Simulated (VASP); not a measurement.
Here is a VASP 6.6.1 calculation.

Contents of INCAR:

```
  ALGO = Normal
  DIPOL = 0.5 0.5 0.497
  EDIFF = 1E-6
  ENCUT = 520
  GGA = PE
  IDIPOL = 3
  ISIF = 2
  ISMEAR = 0
  IVDW = 12
  LASPH = T
  LCHARG = F
  LDIPOL = T
  LREAL = F
  LWAVE = F
  NBANDS = 18
  NELM = 80
  PREC = Accurate
  SIGMA = 0.1
```

The input KPOINTS:

```
k-points
0
Gamma
  9 9 1
```

Contents of POSCAR:

```
GeH2C
1.0
    3.2006800000      0.0000000000      0.0000000000
   -1.6003400000      2.7718701894      0.0000000000
    0.0000000000      0.0000000000     32.0000000000
C Ge H
1 1 2
Direct
    0.3333333333      0.6666666667      0.5102083333
    0.6666666667      0.3333333333      0.4897916667
    0.3333333333      0.6666666667      0.5436458333
    0.6666666667      0.3333333333      0.4426041667
```

Potentials or basis: VASP PAW PBE potentials, release 64 (C, Ge_d, H).

Run with:

```console
$ cat potpaw_PBE.64/C/POTCAR potpaw_PBE.64/Ge_d/POTCAR potpaw_PBE.64/H/POTCAR > POTCAR
$ mpirun -np 1 vasp_std > vasp.out
```

Question: Estimate the largest force.

Answer: 1.342 eV/Å.

Question: What does it give for the dispersion energy per atom?

Answer: -0.082 eV.

Forces in eV/Å, atoms in the order of the input:
```
C    0.000  0.000 -1.342
Ge   0.000  0.000  0.892
H    0.000  0.000  1.006
H    0.000  0.000 -0.556
```

Run time: the PBE+D3(BJ) single point behind this (4 atoms in its input) took 77 s of wall time on one MPI rank of Intel Xeon Platinum 8259CL (Skylake/Cascade Lake). The host was shared, so the time is rough.
